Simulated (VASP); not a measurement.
Write the native input for VASP 6.6.1 that does the following.

```yaml
Task: single point
Functional: PBE
Dispersion: D3(BJ)
Potentials_or_basis: VASP PAW PBE potentials, release 64 (Sn_d, S, Te)
Cutoff: 520 eV
k_mesh: 6 × 6 × 1
Occupations: gaussian, width 0.1 eV
Spin: no spin polarisation
Dipole_correction: yes
Further_INCAR_settings: ALGO = Normal; EDIFF = 1e-06; NBANDS = 20
```

The structure of SnTeS lies in POSCAR:

```
SnTeS
1.0
    3.5909529841      0.0000000000      0.0000000000
   -1.7954764921      3.1098565081      0.0000000000
    0.0000000000      0.0000000000     32.0000000000
Sn S Te
1 1 1
Direct
    0.0000000000      0.0000000000      0.5096882762
    0.3333333333      0.6666666667      0.5580900697
    0.3333333333      0.6666666667      0.4322216541
```

The cell was built by a generator and needn't be a form met in nature.

One way to write it, as run:

INCAR

```
SYSTEM = SnTeS
ALGO = Normal ; DIPOL = 0.5 0.5 0.500
EDIFF = 1E-6 ; ENCUT = 520
GGA = PE ; IDIPOL = 3
ISIF = 2 ; ISMEAR = 0
IVDW = 12 ; LASPH = .True.
LCHARG = .True. ; LDIPOL = .True.
LELF = .True. ; LREAL = .False.
LVACPOTAV = .True. ; LVHAR = .True.
LWAVE = .False. ; NBANDS = 20
NELM = 80 ; PREC = Accurate
SIGMA = 0.1
```

KPOINTS

```
k-points
0
Gamma
  6 6 1
  0 0 0
```

Potentials or basis: VASP PAW PBE potentials, release 64 (Sn_d, S, Te).

Run with:

```bash
$ cat potpaw_PBE.64/Sn_d/POTCAR potpaw_PBE.64/S/POTCAR potpaw_PBE.64/Te/POTCAR > POTCAR
$ mpirun -np 1 vasp_std > vasp.out
```

It gave:

```json
{
 "Largest force": "0.015 eV/Å",
 "Band gap on the k mesh": "none (metal or under the smearing width)",
 "Dispersion energy per atom": "-0.279 eV",
 "Work function of the upper face": "5.60 eV",
 "Work function of the lower face": "5.03 eV"
}
```

Run time: 2.9 min on 1 thread of Intel(R) Xeon(R) Platinum 8375C CPU @ 2.90GHz (Ice Lake) (shared host), peak memory 0.49 GiB.
